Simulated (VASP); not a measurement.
Given:

```xyz
2
Lattice="0.0000 2.2776 2.2776 2.2776 0.0000 2.2776 2.2776 2.2776 0.0000" Properties=species:S:1:pos:R:3 pbc="T T T"
Ta     0.0000     0.0000     0.0000
C      2.2776     2.2776     2.2776
```

These are r2SCAN meta-GGA, VASP's PBE PAW potentials (set 64) (plane waves; VASP 6.6.1) values and carry that method's errors. Settings: 520 eV cut-off, 14×14×14 Γ-centred mesh, first-order Methfessel-Paxton smearing of 0.10 eV, potentials Ta_pv C.

Give the stress tensor in GPa (positive for a compressed cell).

```
-17.37    0.00    0.00
  0.00  -17.37    0.00
  0.00    0.00  -17.37
```
The pressure is its mean diagonal, -17.37 GPa.

The compound is TaC in the rock salt structure. This cell is one point of a volume scan, at 1.06 of the reference volume. The electron count is odd and the run is not spin-polarised, which forces a metal.
